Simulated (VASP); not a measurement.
Computed with r2SCAN meta-GGA, VASP's PBE PAW potentials (set 64) (plane waves; VASP).

VASP ran on this input.

KPOINTS:
```
Automatic
0
gamma
  10 10 10
```

INCAR:
```
SYSTEM=GdS
PREC=Accurate; ENCUT=480; LREAL=.False.
LASPH=.True.
EDIFF=1E-7; NELM=100; ALGO=Normal
LMAXMIX=6; LMIXTAU=.True.
ISMEAR=1; SIGMA=0.1
METAGGA=R2SCAN
IBRION=2; NSW=30; ISIF=2
EDIFFG=-0.01
LWAVE=.False.; LCHARG=.False.
```

POSCAR:
```
GdS
1.0
  0.0000000000   2.7301248894   2.7301248894
  2.7301248894   0.0000000000   2.7301248894
  2.7301248894   2.7301248894   0.0000000000
Gd S
1 1
Cartesian
  0.0000000000   0.0000000000   0.0000000000
  2.7301248894   2.7301248894   2.7301248894
```

POTCAR, in this order: Gd_3 S (PBE.64 set). Program: vasp_std.

The 4f electrons are frozen in the core of the lanthanide potential, so 4f levels, which can set the real gap, and their magnetism are missing.

### Question
What does the run give for the energy per atom (σ→0), pressure, band gap (on the k-mesh)?

### Answer

- energy per atom (σ→0): -21.584 eV/atom
- band gap (on the k-mesh): none (metal, semimetal or under 0.01 eV)
- pressure: 6.99 GPa

OSZICAR:
```
...
DAV:  18    -0.431679711624E+02    0.11015E-06   -0.10665E-08   736   0.109E-03    0.543E-03
DAV:  19    -0.431679739252E+02   -0.27629E-05   -0.48519E-07  1247   0.646E-03    0.654E-03
DAV:  20    -0.431679730926E+02    0.83268E-06   -0.13551E-06  1158   0.123E-02    0.418E-03
DAV:  21    -0.431679751862E+02   -0.20936E-05   -0.13319E-07   836   0.429E-03    0.223E-03
DAV:  22    -0.431679745841E+02    0.60210E-06   -0.23667E-08   628   0.123E-03    0.145E-03
DAV:  23    -0.431679749855E+02   -0.40142E-06   -0.15071E-08   610   0.125E-03    0.885E-04
DAV:  24    -0.431679750653E+02   -0.79799E-07   -0.64525E-09   601   0.690E-04
   1 F= -.43167975E+02 E0= -.43167680E+02  d E =-.431680E+02
```

The structure comes from a computed database's GdS entry (Fm-3m); how it stands against other phases isn't given here. This cell was strained or had an atom moved on purpose. The electron count is odd and the run is not spin-polarised, which forces a metal.
